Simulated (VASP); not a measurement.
# SiHClO: constrained RPA: how the levels kept from screening move one pair's Coulomb integrals

SiHClO, molecule in box, 4 atoms in the cell. PBE, constrained RPA for the effective Coulomb interaction; PAW potentials O_GW, Si_GW, Cl_GW, H_GW (PBE set).

Room added around the molecule (Å): 8; Target states: HOMO and LUMO; Empty bands asked for: 293; Cutoff of the response function (eV): 80.

## Input

INCAR.step1:
```
SYSTEM = SiHClO
  ENCUT = 420
  PREC = Accurate
  ISMEAR = -1
  SIGMA = 0.02
  LASPH = .TRUE.
  EDIFF = 1E-7
  GGA = PE
  ALGO = Normal
  NELM = 150
  LWAVE = .TRUE.
  LCHARG = .FALSE.
```

INCAR.step2, as INCAR.step1 but for:
```
- NELM = 150
+ NELM = 40
+ NELMIN = 12
+ NBANDS = 302
+ LOPTICS = .TRUE.
```

INCAR.step3:
```
SYSTEM = SiHClO
  ENCUT = 420
  PREC = Accurate
  ISMEAR = -1
  SIGMA = 0.02
  LASPH = .TRUE.
  GGA = PE
  ALGO = CRPA
  NBANDS = 304
  ENCUTGW = 80
  PRECFOCK = Fast
  LOCALIZED_BASIS = BLOCH
  LWAVE = .FALSE.
  LCHARG = .FALSE.
  NTARGET_STATES = 9 10
```

INCAR.step4, as INCAR.step3 but for:
```
+ NCRPA_BANDS = 9 10
```

INCAR.step5 to INCAR.step6 change the same tag again: NCRPA_BANDS = 8 9 10 11, 7 8 9 10 11 12.

KPOINTS:
```
k-points
0
Gamma
  1 1 1
```

POSCAR:
```
SiHClO
1.0
   10.5700000000      0.0000000000      0.0000000000
    0.0000000000      9.7700000000      0.0000000000
    0.0000000000      0.0000000000      9.4300000000
O Si Cl H
1 1 1 1
Direct
    0.3782355700      0.5363203700      0.4743160100
    0.4234200600      0.4094114600      0.5756627800
    0.6217644300      0.4184902800      0.5517391200
    0.4398249800      0.5905885400      0.4243372200
```

Commands (each step's output is kept before the next begins):
```
cat potpaw_PBE.64/O_GW/POTCAR potpaw_PBE.64/Si_GW/POTCAR potpaw_PBE.64/Cl_GW/POTCAR potpaw_PBE.64/H_GW/POTCAR > POTCAR
cp INCAR.step1 INCAR
mpirun -np 4 vasp_std > vasp.out
cp INCAR.step2 INCAR
mpirun -np 4 vasp_std > vasp.out
cp INCAR.step3 INCAR
mpirun -np 4 vasp_std > vasp.out
rm WFULL*.tmp
cp INCAR.step4 INCAR
mpirun -np 4 vasp_std > vasp.out
rm WFULL*.tmp
cp INCAR.step5 INCAR
mpirun -np 4 vasp_std > vasp.out
rm WFULL*.tmp
cp INCAR.step6 INCAR
mpirun -np 4 vasp_std > vasp.out
```

## Result

- Smallest screened Coulomb mean in the table (eV): 7.17
- Largest (eV): 7.38

The same integrals with different levels kept from screening:

| Transitions left out of the screening | Number of target states | Screened Coulomb mean (eV) | Screened exchange between states (eV) | Bare exchange between states (eV) |
|---|---|---|---|---|
| nothing | 2 | 7.17 | 0.42 | 1.20 |
| HOMO and LUMO (bands 9 to 10) | 2 | 7.18 | 0.73 | 1.20 |
| HOMO-1 to LUMO+1 (bands 8 to 11) | 2 | 7.27 | 0.74 | 1.20 |
| HOMO-2 to LUMO+2 (bands 7 to 12) | 2 | 7.38 | 0.74 | 1.20 |

Target levels:

| Band | Energy (eV) | Occupation |
|---|---|---|
| 9 | -6.12 | 1.00 |
| 10 | -2.43 | 0.00 |

VASP 6.6.1 took 123 s on 4 cores (Intel Xeon Platinum 8259CL @ 2.50GHz (Skylake/Cascade Lake)), a shared host.
